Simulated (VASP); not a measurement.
# VCoO4 (Cmcm) in VASP: single point with PBEsol

Aim: the single point of VCoO4 with PBEsol.

All numbers are computed with VASP 6.6.1; they aren't measurements. Logs are shortened: lines on timing, memory, paths and dates and some standing lists are left out, and cuts for length are marked.

## (1) The cell of the first run

It takes space group Cmcm (No. 63, orthorhombic). Conventional cell: a = 5.633 Å, b = 8.279 Å, c = 6.117 Å, α = 90.00°, β = 90.00°, γ = 90.00°. Within 2.7 Å of V (site symmetry 2/m) lie 6 O at 2.01 to 2.03 Å. Within 2.2 Å of Co (site symmetry m2m) lie 4 O at 1.65 to 1.79 Å. O (site symmetry m) has 1 Co at 1.65 Å and 1 V at 2.01 Å within 2.2 Å. O (site symmetry m) has 1 Co at 1.79 Å and 2 V at 2.03 Å within 2.4 Å.

## (2) Single point, PBEsol

Contents of INCAR:

```
SYSTEM = VCoO4
PREC     = Accurate       ! precision mode
ENCUT    = 520            ! plane-wave cutoff, eV
EDIFF    = 1E-7           ! SCF threshold, eV
ISMEAR   = -1             ! smearing method
SIGMA    = 0.0115         ! smearing width, eV
LREAL    = .False.        ! projectors in reciprocal space
LASPH    = .True.         ! aspherical terms in the spheres
NELM     = 100            ! most SCF steps
ALGO     = Normal         ! electronic algorithm
ISIF     = 2              ! what is computed and relaxed
LWAVE    = .False.        ! write WAVECAR
LCHARG   = .False.        ! write CHGCAR
GGA      = PS             ! functional
NBANDS   = 58             ! bands
LUSENCCL = .False.
```

Contents of KPOINTS:

```
Automatic mesh
0
Gamma
  7 7 5
  0 0 0
```

Contents of POSCAR:

```
VCoO4
1.0
    2.8165760500      4.1396932100      0.0000000000
    2.8165760500     -4.1396932100      0.0000000000
    0.0000000000      0.0000000000     -6.1169613100
V Co O
2 2 8
Direct
    0.0000000000      0.0000000000      0.0000000000
    0.0000000000      0.0000000000      0.5000000000
    0.3599000000      0.6401000000      0.7500000000
    0.6401000000      0.3599000000      0.2500000000
    0.2413000000      0.7587000000      0.9676000000
    0.7587000000      0.2413000000      0.4676000000
    0.7587000000      0.2413000000      0.0324000000
    0.2413000000      0.7587000000      0.5324000000
    0.2154000000      0.2552000000      0.7500000000
    0.7846000000      0.7448000000      0.2500000000
    0.2552000000      0.2154000000      0.2500000000
    0.7448000000      0.7846000000      0.7500000000
```

Potentials or basis: VASP PAW PBE potentials, release 64 (V_sv, Co, O).

On the command line:

```sh
cat potpaw_PBE.64/V_sv/POTCAR potpaw_PBE.64/Co/POTCAR potpaw_PBE.64/O/POTCAR > POTCAR
mpirun -np 1 vasp_std > vasp.out
```

OUTCAR:

```text
SYSTEM = VCoO4
   PREC = Accurate
   ENCUT = 520
   EDIFF = 1E-7
   ISMEAR = -1
   LREAL = .False.
   LASPH = .True.
   NELM = 100
   ISIF = 2
   GGA = PS

 ion  position               nearest neighbor table
   1  0.000  0.000  0.000-   5 2.01   7 2.01   9 2.03  10 2.03  11 2.03  12 2.03
   2  0.000  0.000  0.500-   6 2.01   8 2.01   9 2.03  10 2.03  11 2.03  12 2.03
   3  0.360  0.640  0.750-   5 1.65   8 1.65   9 1.79  12 1.79
   4  0.640  0.360  0.250-   6 1.65   7 1.65  10 1.79  11 1.79
   5  0.241  0.759  0.968-   3 1.65   1 2.01
   6  0.759  0.241  0.468-   4 1.65   2 2.01
   7  0.759  0.241  0.032-   4 1.65   1 2.01
   8  0.241  0.759  0.532-   3 1.65   2 2.01
   9  0.215  0.255  0.750-   3 1.79   2 2.03   1 2.03
  10  0.785  0.745  0.250-   4 1.79   2 2.03   1 2.03
  11  0.255  0.215  0.250-   4 1.79   2 2.03   1 2.03
  12  0.745  0.785  0.750-   3 1.79   2 2.03   1 2.03

  LATTYP: Found a base centered orthorhombic cell.
 ALAT       =     5.6331521000
 B/A-ratio  =     1.4697608502
 C/A-ratio  =     1.0858860548

  Lattice vectors:

 A1 = (   2.8165760500,   4.1396932100,   0.0000000000)
 A2 = (   2.8165760500,  -4.1396932100,   0.0000000000)
 A3 = (   0.0000000000,   0.0000000000,  -6.1169613100)

Analysis of symmetry for initial positions (statically):
=====================================================================
 Subroutine PRICEL returns:
 Original cell was already a primitive cell.

 Routine SETGRP: Setting up the symmetry group for a
 base centered orthorhombic supercell.

 Subroutine GETGRP returns: Found  8 space group operations
 (whereof  4 operations were pure point group operations)
 out of a pool of  8 trial point group operations.

The static configuration has the point symmetry C_2h.
 The point group associated with its full space group is D_2h.

Analysis of symmetry for dynamics (positions and initial velocities):
=====================================================================
 Subroutine PRICEL returns:
 Original cell was already a primitive cell.

 Routine SETGRP: Setting up the symmetry group for a
 base centered orthorhombic supercell.

 Subroutine GETGRP returns: Found  8 space group operations
 (whereof  4 operations were pure point group operations)
 out of a pool of  8 trial point group operations.

The dynamic configuration has the point symmetry C_2h.
 The point group associated with its full space group is D_2h.

 Subroutine INISYM returns: Found  8 space group operations
 (whereof  4 operations are pure point group operations),
 and found     1 'primitive' translations

----------------------------------------------------------------------------------------

                                     Primitive cell

  volume of cell :     142.6446

  direct lattice vectors                    reciprocal lattice vectors
     2.816576050  4.139693210  0.000000000     0.177520504  0.120781897  0.000000000
     2.816576050 -4.139693210  0.000000000     0.177520504 -0.120781897  0.000000000
     0.000000000  0.000000000 -6.116961310     0.000000000  0.000000000 -0.163479864

  length of vectors
     5.007011136  5.007011136  6.116961310     0.214713288  0.214713288  0.163479864

  position of ions in fractional coordinates (direct lattice)
     0.000000000  0.000000000  0.000000000
     0.000000000  0.000000000  0.500000000
     0.359900000  0.640100000  0.750000000
     0.640100000  0.359900000  0.250000000
     0.241300000  0.758700000  0.967600000
     0.758700000  0.241300000  0.467600000
     0.758700000  0.241300000  0.032400000
     0.241300000  0.758700000  0.532400000
     0.215400000  0.255200000  0.750000000
     0.784600000  0.744800000  0.250000000
     0.255200000  0.215400000  0.250000000
     0.744800000  0.784600000  0.750000000

  ion indices of the primitive-cell ions
   primitive index   ion index
                 1           1
                 2           2
                 3           3
                 4           4
                 5           5
                 6           6
                 7           7
                 8           8
                 9           9
                10          10
                11          11
                12          12

----------------------------------------------------------------------------------------

 KPOINTS: Automatic mesh

Automatic generation of k-mesh.
 Grid dimensions read from file:
 generate k-points for:    7    7    5

 Generating k-lattice:

  Cartesian coordinates                     Fractional coordinates (reciprocal lattice)
     0.025360072  0.017254557  0.000000000     0.142857143  0.000000000  0.000000000
     0.025360072 -0.017254557  0.000000000     0.000000000  0.142857143  0.000000000
     0.000000000  0.000000000 -0.032695973     0.000000000  0.000000000  0.200000000

  Length of vectors
     0.030673327  0.030673327  0.032695973

  Shift w.r.t. Gamma in fractional coordinates (k-lattice)
     0.000000000  0.000000000  0.000000000

 Subroutine IBZKPT returns following result:
 ===========================================

 Found     48 irreducible k-points:

 Following reciprocal coordinates:
            Coordinates               Weight
  0.000000  0.000000  0.000000      1.000000
  0.142857  0.000000  0.000000      4.000000
  0.285714  0.000000  0.000000      4.000000
  0.428571  0.000000  0.000000      4.000000
  0.142857  0.142857  0.000000      2.000000
  0.285714  0.142857  0.000000      4.000000
[... 16 lines left out ...]
  0.428571  0.142857  0.200000      8.000000
 -0.428571  0.142857  0.200000      8.000000
 [... further k-points ...]
   k-points           NKPTS =     48   k-points in BZ     NKDIM =     48   number of bands    NBANDS=     58
   number of dos      NEDOS =    301   number of ions     NIONS =     12
   total plane-waves  NPLWV =  76800
   dimension x,y,z NGX =    40 NGY =   40 NGZ =   48
   dimension x,y,z NGXF=    80 NGYF=   80 NGZF=   96
   ions per type =               2   2   8
   NGX,Y,Z   is equivalent  to a cutoff of  13.28, 13.28, 13.05 a.u.
   NGXF,Y,Z  is equivalent  to a cutoff of  26.56, 26.56, 26.09 a.u.
 SYSTEM =  VCoO4
   PREC   = accura    normal or accurate (medium, high low for compatibility)
   ISTART =      0    job   : 0-new  1-cont  2-samecut
   ICHARG =      2    charge: 1-file 2-atom 10-const
   ISPIN  =      1    spin polarized calculation?
   LNONCOLLINEAR =      F non collinear calculations
   LSORBIT =      F    spin-orbit coupling
   LASPH  =      T    aspherical Exc in radial PAW
   ENCUT  =  520.0 eV  38.22 Ry    6.18 a.u.   9.31  9.31 11.37*2*pi/ulx,y,z
   NELM   =    100;   NELMIN=  2; NELMDL= -5     # of ELM steps
   EDIFF  = 0.1E-06   stopping-criterion for ELM
   LREAL  =      F    real-space projection
   EDIFFG = 0.1E-05   stopping-criterion for IOM
   NSW    =      0    number of steps for IOM
   IBRION =     -1    ionic relax: 0-MD 1-quasi-New 2-CG
   NFREE  =      0    steps in history (QN), initial steepest desc. (CG)
   ISIF   =      2    stress and relaxation
   ISYM   =      2    0-nonsym 1-usesym 2-fastsym
   POTIM  = 0.5000    time-step for ionic-motion
   TEBEG  =    0.0;   TEEND  =   0.0 temperature during run
   PSTRESS=    0.0 pullay stress
   NELECT =      92.0000    total number of electrons
   NUPDOWN=      -1.0000    fix difference up-down
   EMIN   =  10.00;   EMAX   =-10.00  energy-range for DOS
   EFERMI =   0.00;   METHOD = LEGACY
   ISMEAR =    -1;   SIGMA  =   0.01  broadening in eV -4-tet -1-fermi 0-gaus
   EFERMI_NEDOS =   21; number of points for ismear=-14 and -15
   IALGO  =     38    algorithm
   IMIX   =      4    mixing-type and parameters
     AMIX     =   0.40;   BMIX     =  1.00
     AMIX_MAG =   1.60;   BMIX_MAG =  1.00
  volume/ion in A,a.u.               =      11.89        80.22
  Fermi-wavevector in a.u.,A,eV,Ry     =   1.414444  2.672911 27.220507  2.000651
  Thomas-Fermi vector in A             =   2.535985
   LORBIT       =      0    0 simple, 1 ext, 2 COOP (PROOUT), +10 PAW based schemes
   GGA     = PS    functional components
   LHFCALC =     F    Hartree Fock is set to
   AEXX    =    0.0000 exact exchange contribution
   IVDW    =     0    specifies the selected vdW correction
   LEPSILON=     F    determine dielectric tensor
   LRPA    =     F    only Hartree local field effects (RPA)
 non-spin polarized calculation
  energy-cutoff  :      520.00
  volume of cell :      142.64
 maximum number of plane-waves:      3867
 NGX is ok and might be reduce to    40
   NGX = 19   NGY = 19   NGZ = 23

 number of electron      92.0000024 magnetization

 Free energy of the ion-electron system (eV)
  ---------------------------------------------------
  ext. energy  EPLUGINS =         0.00000000
  ---------------------------------------------------
  free energy    TOTEN  =       -92.05298365 eV

  energy without entropy =      -92.04640608  energy(sigma->0) =      -92.04969486

 E-fermi :   3.3678     XC(G=0): -10.6933

 val. band max:        3.3676249441   @ k =  -0.4286   0.4286   0.0000
 cond. band min:       3.3681566654   @ k =  -0.4286   0.4286   0.4000
 fundamental gap:      0.0005317214
 Fermi energy:         3.3677834358

 k-point     1 :       0.0000    0.0000    0.0000
  band No.  band energies     occupation
      1     -61.7743      2.00000
      2     -61.7611      2.00000
      3     -35.8055      2.00000
      4     -35.7702      2.00000
      5     -35.7385      2.00000
      6     -35.6603      2.00000
[... 50 lines left out ...]
     57       6.3476      0.00000
     58       6.5393      0.00000

 k-point     2 :       0.1429    0.0000    0.0000
  band No.  band energies     occupation
      1     -61.7743      2.00000
      2     -61.7611      2.00000
      3     -35.8055      2.00000
      4     -35.7703      2.00000
      5     -35.7385      2.00000
      6     -35.6603      2.00000
[... 1337 lines left out ...]
      2     -61.7623      2.00000
      3     -35.7908      2.00000
      4     -35.7673      2.00000
      5     -35.7417      2.00000
      6     -35.6729      2.00000
[... 50 lines left out ...]
     57       6.2101      0.00000
     58       6.5174      0.00000

 [... further k-points ...]

------------------------ aborting loop because EDIFF is reached ----------------------------------------

  FORCE on cell =-STRESS in cart. coord.  units (eV):
  Direction    XX          YY          ZZ          XY          YZ          ZX
  --------------------------------------------------------------------------------------
  -------------------------------------------------------------------------------------
  Total       -9.0970592    -16.0990192    -10.4748715      0.0000000     -0.0000000      0.0000000
  in kB     -102.1777265   -180.8234009   -117.6532477      0.0000000     -0.0000000      0.0000000
  external PRESSURE =    -133.5514583 kB  Pullay stress =       0.0000000 kB

 VOLUME and BASIS-vectors are now :
 -----------------------------------------------------------------------------
  energy-cutoff  :      520.00
  volume of cell :      142.64
      direct lattice vectors                 reciprocal lattice vectors
     2.816576050  4.139693210  0.000000000     0.177520504  0.120781897  0.000000000
     2.816576050 -4.139693210  0.000000000     0.177520504 -0.120781897  0.000000000
     0.000000000  0.000000000 -6.116961310     0.000000000  0.000000000 -0.163479864

 POSITION                                       TOTAL-FORCE (eV/Angst)
 -----------------------------------------------------------------------------------
      0.00000      0.00000      0.00000         0.000000      0.000000      0.000000
      0.00000      0.00000     -3.05848         0.000000      0.000000      0.000000
      2.81658     -1.15994     -4.58772         0.000000      1.361987      0.000000
      2.81658      1.15994     -1.52924         0.000000     -1.361987     -0.000000
      2.81658     -2.14188     -5.91877         0.000000     -2.727794     -0.961826
      2.81658      2.14188     -2.86029         0.000000      2.727794     -0.961826
      2.81658      2.14188     -0.19819         0.000000      2.727794      0.961826
      2.81658     -2.14188     -3.25667         0.000000     -2.727794      0.961826
      1.32548     -0.16476     -4.58772        -1.540197      0.037144      0.000000
      4.30767      0.16476     -1.52924         1.540197     -0.037144      0.000000
      1.32548      0.16476     -1.52924        -1.540197     -0.037144     -0.000000
      4.30767     -0.16476     -4.58772         1.540197      0.037144      0.000000
 -----------------------------------------------------------------------------------
    total drift:                               -0.000000     -0.000000      0.000000

  FREE ENERGIE OF THE ION-ELECTRON SYSTEM (eV)
  ---------------------------------------------------
  free  energy   TOTEN  =       -92.0529836463 eV

  energy  without entropy=      -92.0464060836  energy(sigma->0) =      -92.04969486
```

Run time: 6 min. Hardware: 1 × NVIDIA H100 80GB with 1 thread of AMD EPYC 7R13 (Zen 3), shared host; peak memory 1.5 GiB.

What came out:

```
Free energy            : -92.0530 eV
Pressure               : -13.4 GPa
Largest force          : 2.892 eV/Å
Band gap on the k mesh : zero (bands 46 and 47 overlap by 0.15 eV)
```

Forces on the atoms (eV/Å):
```
V    0.000  0.000  0.000
V    0.000  0.000  0.000
Co   0.000  1.362  0.000
Co   0.000 -1.362  0.000
O    0.000 -2.728 -0.962
O    0.000  2.728 -0.962
O    0.000  2.728  0.962
O    0.000 -2.728  0.962
O   -1.540  0.037  0.000
O    1.540 -0.037  0.000
O   -1.540 -0.037  0.000
O    1.540  0.037  0.000
```

Caveat: the stress differs along the axes, from -18 to -10 GPa; the PAW data sets were made with another functional, which shifts forces and pressure a little; the run has no spin polarisation; semilocal functionals often make such compounds metallic where correlation or magnetic order opens a gap, which also shifts bond lengths. Spin polarisation is off, so any magnetic state and its effect on volume and gap are missing.
